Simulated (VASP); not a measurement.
VASP runs on InPd (space group Pm-3m) share one base input (LDA (Ceperley-Alder, Perdew-Zunger), plane waves, VASP's LDA PAW potentials (set 64)) and change the settings named in each case.

File KPOINTS:
```
Automatic mesh
0
Gamma
8 8 8
0 0 0
```

POSCAR:
```
InPd
1
    3.2718800000     0.0000000000     0.0000000000
    0.0000000000     3.2718800000     0.0000000000
    0.0000000000     0.0000000000     3.2718800000
In Pd
1 1
Direct
  0.0000000000   0.0000000000   0.0000000000
  0.5000000000   0.5000000000   0.5000000000
```

### INCAR
```
SYSTEM=InPd
PREC=Accurate; ENCUT=300; LREAL=.FALSE.
LASPH=.TRUE.
EDIFF=1E-6; NELM=100; ALGO=Normal
LMAXMIX=4
ISMEAR=1; SIGMA=0.2
ISIF=2
LWAVE=.FALSE.; LCHARG=.FALSE.
```

POTCAR, in this order: In_d Pd (LDA.64 set). Program: vasp_std.

```
change                                                   E(σ→0) (eV/atom)  pressure (GPa)  −TS (eV)
-------------------------------------------------------  ----------------  --------------  --------
base run                                                          -5.3841           -7.18   -0.0048
NBANDS = 76                                                       -5.3841           -7.17   -0.0048
IVDW = 10 (refused)                                                     -               -         -
ISMEAR = 0                                                        -5.3851           -7.09   -0.0186
KPOINTS 5×5×5 Γ-centred mesh shifted by (0.5, 0.5, 0.5)           -5.3702           -6.38   -0.0097
ENCUT = 450                                                       -5.3813           -6.66   -0.0048
GGA = 91, POTCAR In_d Pd (PBE.64 set)                             -4.3939            3.65   -0.0052
EDIFF = 1E-01                                                     -5.3890           -5.56   -0.0046
```

With EDIFF = 1E-01 the electronic loop stops before it is self-consistent, so that row's pressure is not converged: -5.56 GPa against -7.18 GPa in the base run.

Energies of different potentials or functionals have different zeros.  Unless said otherwise, spin-orbit coupling is left out, though it shifts the bands of the heavy elements here. The base run's pressure lies -0.52 GPa from that at 450 eV (Pulay error).

Left out are runs that ran out of time, are held back, or changed the cell or the kind of run, fixed moments of cells without a moment, rows past the twelfth, gaps on odd meshes, pressures of charged cells and columns that move by less than the noise.

The structure comes from a computed database's InPd entry; how it stands against other phases isn't given here. The cell was not relaxed at this level. The electron count is odd and the run is not spin-polarised, which forces a metal.
